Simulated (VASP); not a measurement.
Method: PBE GGA, VASP's PBE PAW potentials (set 64) (plane waves; VASP).

VASP input:

### POSCAR
```
AlN
1
    1.5650905720    -2.7108163832     0.0000000000
    1.5650905720     2.7108163832     0.0000000000
    0.0000000000     0.0000000000     5.0117302543
Al N
2 2
Direct
  0.6666670000   0.3333330000   0.5000492216
  0.3333330000   0.6666670000   0.0000492216
  0.6666670000   0.3333330000   0.8819507784
  0.3333330000   0.6666670000   0.3819507784
```

File KPOINTS:
```
Automatic mesh
0
Gamma
8 8 5
0 0 0
```

**INCAR**
```
LWAVE = F
PSTRESS = 50   ! kbar
PREC = Accurate
LCHARG = F
SYSTEM = AlN
ISMEAR = 0
EDIFFG = -0.02   ! ionic stop
EDIFF = 1E-6
GGA = PE   ! PBE
LASPH = T
IBRION = 2
ENCUT = 620   ! plane-wave cut-off (eV)
ISIF = 3   ! ions, shape and volume
NELM = 100
ALGO = Normal   ! blocked Davidson
SIGMA = 0.05
NSW = 40
LREAL = F   ! projection in real space or not
```

POTCAR, in this order: Al N (PBE.64 set). Program: vasp_std.

Energy and stress use the plane-wave basis of the starting cell.

Problem. Predict the energy per atom (σ→0), volume per atom.

Solution. 
| Quantity | Value |
|---|---|
| energy per atom (σ→0) | -7442 meV/atom |
| volume per atom | 10.37 Å³/atom |

OSZICAR:
```
...
DAV:   1    -0.297966480199E+02   -0.76300E-01   -0.57773E-01   820   0.737E+00    0.111E+00
DAV:   2    -0.297698585236E+02    0.26789E-01   -0.86755E-02   828   0.241E+00    0.265E-01
DAV:   3    -0.297695791464E+02    0.27938E-03   -0.43692E-03   876   0.644E-01    0.983E-02
DAV:   4    -0.297694305617E+02    0.14858E-03   -0.18200E-04   860   0.130E-01    0.518E-02
DAV:   5    -0.297693870739E+02    0.43488E-04   -0.33570E-05   824   0.543E-02    0.187E-02
DAV:   6    -0.297693854384E+02    0.16355E-05   -0.32899E-06   768   0.173E-02    0.319E-03
DAV:   7    -0.297693855974E+02   -0.15892E-06   -0.88452E-08   372   0.316E-03
   3 F= -.28475364E+02 E0= -.28475364E+02  d E =-.176251E-01
```

The compound is AlN in the wurtzite structure. This run relaxes it under an external pressure of 5 GPa. Symmetry was kept, so distortions that lower it aren't found.
